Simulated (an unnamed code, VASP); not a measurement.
**ReF2 (2H ReF2 monolayer): VASP beside the unnamed code**

Aim: how closely do two programs agree when they are given the same cell, functional and k mesh? Of the first pair: The structure shown is the end of the unnamed-code relaxation below.

Calculated with the unnamed code; plane waves, with VASP 6.6.1 beside it; PBE.

## Step 1: The starting structure

The cell holds 3 atoms: 1 Re and 2 F. Its edges and angles: a = 2.665 Å, b = 2.665 Å, c = 15.690 Å, α = 90.0°, β = 90.0°, γ = 120.0°. As first built, before any earlier steps moved the atoms or strained the cell (in the runner's words): own sheet built from covalent radii; start for a relaxation. Vacuum lies along c.

## Step 2: unnamed code: relaxation, PBE

The unnamed code runs on its default PAW (the set named soft_2) files.

This run makes the geometry at which the two programs are then compared.

The input, input.yaml:

```yaml
crystal:
  lattice:
    - [2.6595191214, 0.0, 0.0]
    - [-1.3297595607, 2.303211121, 0.0]
    - [0.0, 0.0, 15.69]
  atoms:
    - { symbol: Re, position: [0.0, 0.0, 0.5], spin: 2.0 }
    - { symbol: F, position: [0.3333333333, 0.6666666667, 0.6094334491] }
    - { symbol: F, position: [0.3333333333, 0.6666666667, 0.3905665509] }
magnetization:
  spin_polarized: true
kpoints:
  mp_grid: { grid: [10, 10, 1] }
scf:
  occupations: { method: fermi_dirac, width: 0.05 }
  max_iter: 100
hamiltonian:
  xc: pbe
relax:
  adjacent_minimum: "off"
  f_tol: 0.01
  max_steps: 60
  cell: { fix: [c, alpha, beta] }
```

Command:

```
dft run input.yaml --threads 4 --pin off --max-ram 10240MiB --backend cpu --events-out ev --progress --plain --runs-dir out
```

Numbers of over 12 decimals in the logs are rounded to 6 here.

The log of the run:

```text
Engine: dft, aarch64-unknown-linux-gnu
Pseudopotentials: kind: paw
Pseudopotential: Re, paw, valence charge 15, recommended cutoff 420 eV (normal), Re.paw
Pseudopotential: F, paw, valence charge 7, recommended cutoff 420 eV (normal), F.paw
Functional definition: PBE
  parameter kappa = 0.804
  parameter beta = 0.066725
  exchange = pbe_x(kappa = kappa, mu = beta*pi^2/3)
  correlation = pbe_c(beta = beta)
Crystal: 3 atoms, lattice volume = 96.108 Å³
Basis set: ecut = 420 eV, 1943 PW (Γ), exchange–correlation on 36×36×216 points (8 copies of the dense FFT grid, shifted against one another)
Bands: 20, of which v1, the nominal top of the filled ones, is band 15 counted from 1 (14 counted from 0)
Symmetry: 12 space group operations
Space group: P-6m2 (ITA 187), of the structure as read, at distance tolerance 4.6e-5 Å
Magnetic group: BNS 187.209 (UNI 1439), of the structure as read, at distance tolerance 4.6e-5 Å
k-points: 14 of 100 (time reversal used)
Non-local potential: Re, projectors of the file, l = 0: 3, l = 1: 2, l = 2: 2, l = 3: 1
Non-local potential: F, projectors of the file, l = 0: 2, l = 1: 2, l = 2: 1
PAW form: soft (Blöchl's): semilocal exchange-correlation on the pseudo side does not see the compensation charge
PAW one-centre angular grid: Re, 590 points (default); XC on 64 Gauss nodes
PAW one-centre angular grid: F, 110 points (default); XC on 64 Gauss nodes
Initial density: superposition of atomic densities (neutral atoms: chi_scale 0, normalization atom)
Starting moments: Σ|m| = 2 μB on 1 of 3 sites
Initial wavefunctions: pseudopotential atomic-orbital guess
Functional: x = pbe(κ = 0.804, μ = 0.219515), c = pbe(β = 0.066725)
SCF iter   1: F=—  HF=-12481.540575 eV  |F-HF|=—  |Δ(HF+E_count)|=         —  Δρ=4.22e-2 (↑4.22e-2 ↓3.28e-2)  dr2=5.03e0  dr2_m=1.93e-1  M=1.259 μB ∫|m|=1.260 μB  β_m=0.30  ethr=3.10e-3  ⟨swp⟩=8.0  Hψ=3227  notcnv=0
Mixer restart at iter 1: flushing history
preconditioner: auto → LDOS  [metal: Δε(μ)=0.048 eV  Ē_g=14.468 eV  σ=0.050 eV  W_gap=0.23  n_scr=10 (ndim 8)  ℏωp=17.4 eV  f_vac=0.627  D(μ)=3.30/eV (n_scr^D=12)]
spin=Collinear: LDOS preconditioning applied to the charge; magnetization (m = ρ↑ − ρ↓) channel mixes plain (no charge-response kernel on spin).
SCF iter   2: F=—  HF=-12481.159495 eV  |F-HF|=—  |Δ(HF+E_count)|=   3.81e-1  Δρ=3.23e-2 (↑3.23e-2 ↓2.34e-2)  dr2=3.07e0  dr2_m=1.21e-1  M=1.140 μB ∫|m|=1.141 μB  β_m=0.63  ethr=3.10e-3  ⟨swp⟩=2.6  Hψ=928  notcnv=0  defer=16
SCF iter   3: F=—  HF=-12480.913137 eV  |F-HF|=—  |Δ(HF+E_count)|=   2.46e-1  Δρ=9.14e-3 (↑9.14e-3 ↓6.76e-3)  dr2=1.46e-1  dr2_m=2.65e-2  M=0.645 μB ∫|m|=0.650 μB  β_m=0.82  ethr=3.10e-3  ⟨swp⟩=2.9  Hψ=1052  notcnv=0  defer=16
SCF iter   4: F=—  HF=-12481.112714 eV  |F-HF|=—  |Δ(HF+E_count)|=         —  Δρ=7.64e-3 (↑7.64e-3 ↓6.12e-3)  dr2=1.80e-2  dr2_m=3.55e-2  M=0.232 μB ∫|m|=0.244 μB  β_m=0.82  ethr=5.03e-4  ⟨swp⟩=3.7  Hψ=1237  notcnv=0  defer=10
SCF iter   5: F=—  HF=-12481.111036 eV  |F-HF|=—  |Δ(HF+E_count)|=   1.68e-3  Δρ=2.55e-3 (↑2.13e-3 ↓2.55e-3)  dr2=3.68e-3  dr2_m=4.22e-3  M=0.137 μB ∫|m|=0.145 μB  β_m=0.91  ethr=6.19e-5  ⟨swp⟩=3.1  Hψ=1223  notcnv=0  defer=10
SCF iter   6: F=—  HF=-12481.113209 eV  |F-HF|=—  |Δ(HF+E_count)|=   2.17e-3  Δρ=1.54e-3 (↑1.54e-3 ↓1.33e-3)  dr2=1.16e-4  dr2_m=1.79e-3  M=0.075 μB ∫|m|=0.077 μB  β_m=0.95  ethr=1.27e-5  ⟨swp⟩=2.9  Hψ=1233  notcnv=0  defer=7
SCF iter   7: F=—  HF=-12481.113526 eV  |F-HF|=—  |Δ(HF+E_count)|=   3.17e-4  Δρ=4.84e-4 (↑3.60e-4 ↓4.84e-4)  dr2=1.51e-4  dr2_m=1.19e-4  M=0.021 μB ∫|m|=0.022 μB  β_m=0.98  ethr=4.01e-7  ⟨swp⟩=2.9  Hψ=1321  notcnv=0  defer=6
SCF iter   8: F=—  HF=-12481.113555 eV  |F-HF|=—  |Δ(HF+E_count)|=   2.93e-5  Δρ=1.62e-4 (↑1.62e-4 ↓9.92e-5)  dr2=1.13e-5  dr2_m=1.29e-5  M=-0.001 μB ∫|m|=0.002 μB  β_m=0.99  ethr=4.01e-7  ⟨swp⟩=2.1  Hψ=1044  notcnv=0  defer=6
SCF iter   9: F=—  HF=-12481.113561 eV  |F-HF|=—  |Δ(HF+E_count)|=   5.83e-6  Δρ=3.94e-5 (↑3.94e-5 ↓2.49e-5)  dr2=5.39e-7  dr2_m=7.74e-7  M=-0.001 μB ∫|m|=0.001 μB  β_m=0.91  ethr=3.90e-8  ⟨swp⟩=2.6  Hψ=1123  notcnv=0  defer=6
SCF iter  10: F=—  HF=-12481.113562 eV  |F-HF|=—  |Δ(HF+E_count)|=   1.52e-6  Δρ=8.83e-6 (↑7.38e-6 ↓8.83e-6)  dr2=2.37e-8  dr2_m=4.91e-8  M=-0.000 μB ∫|m|=0.000 μB  β_m=0.89  ethr=1.86e-9  ⟨swp⟩=2.7  Hψ=1165  notcnv=0  defer=6
SCF iter  11: F=—  HF=-12481.113562 eV  |F-HF|=—  |Δ(HF+E_count)|=   5.56e-8  Δρ=1.03e-6 (↑8.41e-7 ↓1.03e-6)  dr2=8.00e-10  dr2_m=5.09e-10  M=0.000 μB ∫|m|=0.000 μB  β_m=0.92  ethr=8.17e-11  ⟨swp⟩=2.9  Hψ=1146  notcnv=0  defer=6
SCF iter  12: F=—  HF=-12481.113562 eV  |F-HF|=—  |Δ(HF+E_count)|=   1.73e-8  Δρ=4.33e-7 (↑3.42e-7 ↓4.33e-7)  dr2=2.23e-11  dr2_m=1.26e-10  M=0.000 μB ∫|m|=0.000 μB  β_m=0.95  ethr=2.76e-12  ⟨swp⟩=3.3  Hψ=1209  notcnv=0  defer=6
[...]
SCF 2 converged in 9 iterations: F = -12481.111964 eV  dr2 = 1.68e-10
relax step   2: F+E_penalty+E_count = -12481.11196385 eV  Δ(F+E_penalty+E_count) = +1.599e-3 eV  max|allowed force component| = 6.868e-2 eV/Å  Δτ_max = 0.0124 Å  P = -0.143 GPa  Ω = 96.980 Å³  energy of the carried Pulay correction = -1.485e-3 eV  fix = [c, alpha, beta]  (9 SCF iters, dr2 threshold 3.00e-7 eV, rejected (line search))
[...]
relax step   3: F+E_penalty+E_count = -12481.11374963 eV  Δ(F+E_penalty+E_count) = -1.872e-4 eV  max|allowed force component| = 1.753e-3 eV/Å  Δτ_max = 0.0062 Å  P = -0.012 GPa  Ω = 96.523 Å³  energy of the carried Pulay correction = -7.092e-4 eV  fix = [c, alpha, beta]  reactions: c -0.010 GPa  (10 SCF iters, accepted)
[...]
relax step   4: F+E_penalty+E_count = -12481.11450028 eV  Δ(F+E_penalty+E_count) = -7.506e-4 eV  max|allowed force component| = 1.674e-3 eV/Å  Δτ_max = 0.0000 Å  P = +0.002 GPa  Ω = 96.523 Å³  fix = [c, alpha, beta]  reactions: c -0.010 GPa  stress off target by 8.59e-3 GPa on what of the cell is left free  SCF on the basis re-selected at this cell (its energy is not comparable with the rows above)  (5 SCF iters)
basis re-selected at this cell: Δ(F+E_penalty+E_count) = -7.506e-4 eV, ΔP = +0.015 GPa vs the last step (what re-selecting the basis moved, of the pressure what is left beyond the Pulay correction that the steps carried, after the strain that the cell walked since its last selection, with what the two solves' SCF thresholds leave and, on support functions, any second-order correction that the steps lacked; it is no m [...]
SCF converged after 5 iterations
Magnetization: -0.0000 μB (14.5000 up, 14.5000 down)
Absolute magnetization: 0.0000 μB (∫|ρ↑−ρ↓|, with the PAW one-centre terms)
Spin contamination: 0.0000 ħ² per cell (⟨S²⟩ above its minimum at these occupations)
Per-site moments (μB) at R_I (Å): [(-7.216062371456037e-8, 0.949177), (-1.8739123416609727e-8, 0.949177), (-1.873912348121036e-8, 0.949177)]
Free energy (F): -12481.114500 eV
Harris-Foulkes:  -12481.114500 eV  (|F-HF|=8.69e-10)
Internal energy: -12481.097297 eV  (E = F + TS)
E sigma→0 (E₀):  -12481.105899 eV
Entropy (-TS):   -0.017203 eV (-5.734 meV/atom)
Fermi energy:    -0.065637 eV
--- Per-component energies (eV) ---
  E_band       = -596.615976
  E_kinetic    = 948.277039
  E_local      = -18709.047879  (includes V_loc(G=0)·N_el)
  E_nonlocal   = 197.990246
  E_hartree    = 8871.912490
  E_xc         = -559.870701
  E_vxc        = -503.959011  (∫ρ·V_xc dr)
  E_paw        = -9059.061509  (= ΣΔE_a)
  E_vpaw       = -273.705278  (= ΣTr[D̂ρ^β])
  E_aug_tail   = 0.004000  (compensation charges beyond the density's cutoff)
  E_ewald      = 5828.699016
  E_smearing   = -0.017203  (= −TS)
  E_closure    = 0.000000  (closes the sum)
  Σ components = -12481.114500   (vs F -12481.114500, Δ=0.00e0)
--- Forces (eV/Å), atoms counted from 1 ---
  atom   1  Re     0.00000000    -0.00000000     0.00000000
  atom   2  F      0.00000000     0.00000000    -0.00167438
  atom   3  F      0.00000000     0.00000000     0.00167438
  max |Σ_I F_I| component: 7.40e-17 eV/Å
--- Stress (GPa, compression-positive) ---
        0.008589      -0.000000       0.000000
       -0.000000       0.008589       0.000000
        0.000000       0.000000      -0.010335
  P = ⅓ Tr σ = 0.0023 GPa (0.023 kbar)
--- Relaxed structure (3 steps of the walk, 2 accepted, 1 SCFs on fresh bases) ---
  F+E_penalty+E_count = -12481.11450028 eV   max|allowed force component| = 1.674e-3 eV/Å   (the final SCF, on the basis selected at the relaxed cell)
  cell:  # Å, volume = 96.5232 Å³
    - [2.665257, 0.0, 0.0]
    - [-1.332629, 2.308180, 0.0]
    - [0.0, 0.0, 15.69]
  atoms:
    - { symbol: Re, position: [0, -2.8783559898885975e-17, 0.5] }
    - { symbol: F, position: [0.333333, 0.666667, 0.609039] }
    - { symbol: F, position: [0.333333, 0.666667, 0.390961] }
```

Elapsed: 6.3 s, on 4 threads of Arm Neoverse V2, shared host; peak memory 0.4 GiB.

## Step 3: VASP: single point, PBE, cell relaxed in part, pair 1

The same cell, functional, mesh and smearing now go to VASP, with its own data sets.

Lines of VASP's logs that name or quote its potential files are left out.

The input, INCAR:

```
SYSTEM = ReF2
  ALGO = Normal
  EDIFF = 1E-6
  ENCUT = 520
  GGA = PE
  ISIF = 2
  ISMEAR = -1
  ISPIN = 2
  LASPH = .True.
  LCHARG = .False.
  LMAXMIX = 4
  LORBIT = 11
  LREAL = .False.
  LWAVE = .False.
  MAGMOM = 2 0 0
  NBANDS = 22
  NELM = 150
  PREC = Accurate
  SIGMA = 0.05
```

The input, POSCAR:

```
ReF2
1.0
    2.6652572169      0.0000000000      0.0000000000
   -1.3326286084      2.3081804574      0.0000000000
    0.0000000000      0.0000000000     15.6900000000
Re F
1 2
Direct
    0.0000000000      0.0000000000      0.5000000000
    0.3333333333      0.6666666667      0.6090388080
    0.3333333333      0.6666666667      0.3909611920
```

The input, KPOINTS:

```
k-points
0
Gamma
  10 10 1
  0 0 0
```

Potentials, in the order of the species: Re and F (PBE family, release 64).

Command:

```
mpirun -np 1 vasp_std > vasp.out
```

The log of the run:

```text
[banner, memory and clock lines left out]
POSCAR found type information on POSCAR ReF
 POSCAR found :  2 types and       3 ions
 LDA part: xc-table for (Slater+PW92), standard interpolation
 POSCAR, INCAR and KPOINTS ok, starting setup
 FFT: planning ... GRIDC
 FFT: planning ... GRID_SOFT
 FFT: planning ... GRID
 WAVECAR not read
 entering main loop
N       E                     dE             d eps       ncg     rms          rms(c)
DAV:   1     0.121485485379E+03    0.12149E+03   -0.96822E+03  1908   0.836E+02
DAV:   2    -0.130953329026E+02   -0.13458E+03   -0.12724E+03  2004   0.254E+02
DAV:   3    -0.202284831564E+02   -0.71332E+01   -0.70892E+01  1908   0.672E+01
DAV:   4    -0.202746595101E+02   -0.46176E-01   -0.46158E-01  1534   0.440E+00
DAV:   5    -0.202769814581E+02   -0.23219E-02   -0.23219E-02  2004   0.103E+00    0.270E+01
DAV:   6    -0.175989062818E+02    0.26781E+01   -0.75462E+00  1908   0.467E+01    0.106E+01
DAV:   7    -0.172035097622E+02    0.39540E+00   -0.18021E+00  1728   0.246E+01    0.609E+00
DAV:   8    -0.170169344842E+02    0.18658E+00   -0.42448E-01  1664   0.144E+01    0.153E+00
DAV:   9    -0.172262796984E+02   -0.20935E+00   -0.44206E-02  1556   0.170E+00    0.110E+00
DAV:  10    -0.176014655444E+02   -0.37519E+00   -0.68958E-02  1476   0.211E+00    0.730E-01
DAV:  11    -0.177431609642E+02   -0.14170E+00   -0.18645E-02  1426   0.789E-01    0.528E-01
DAV:  12    -0.178359877244E+02   -0.92827E-01   -0.98999E-03  1604   0.618E-01    0.341E-01
DAV:  13    -0.178848571423E+02   -0.48869E-01   -0.96881E-03  1542   0.702E-01    0.744E-02
DAV:  14    -0.178878333309E+02   -0.29762E-02   -0.36227E-04  1712   0.162E-01    0.418E-02
[...]
DAV:  19    -0.178918205480E+02    0.24861E-05   -0.32033E-06  1430   0.879E-03    0.293E-03
DAV:  20    -0.178917193550E+02    0.10119E-03   -0.15968E-06  1344   0.935E-03    0.237E-03
DAV:  21    -0.178917334133E+02   -0.14058E-04   -0.22251E-07  1228   0.792E-03    0.178E-03
DAV:  22    -0.178917862531E+02   -0.52840E-04   -0.23395E-07  1188   0.463E-03    0.199E-03
DAV:  23    -0.178918151792E+02   -0.28926E-04   -0.11187E-07  1290   0.539E-03    0.867E-04
DAV:  24    -0.178918253901E+02   -0.10211E-04   -0.10100E-07  1306   0.369E-03    0.538E-04
DAV:  25    -0.178918286148E+02   -0.32247E-05   -0.68820E-08  1324   0.311E-03    0.119E-03
DAV:  26    -0.178918287682E+02   -0.15335E-06   -0.24811E-08  1094   0.269E-03
   1 F= -.17891829E+02 E0= -.17882922E+02  d E =-.178143E-01  mag=     0.0001
```

(Part 1 of 2 ends here.)

[Lines on the potential files, build, host, timing and source positions are cut from VASP's logs without a mark.]

[Logs are printed without paths, hosts, clocks, repeated set-up lines and the standing remarks that a program may print on its own settings, such as how far it seeks lower states.]

[Hosts, paths, dates, database ids (printed as entryN), source tags and the programs' standing remarks are cut or masked in the printed files.]

[VASP runs that did not converge can be left out without a line of their own.]
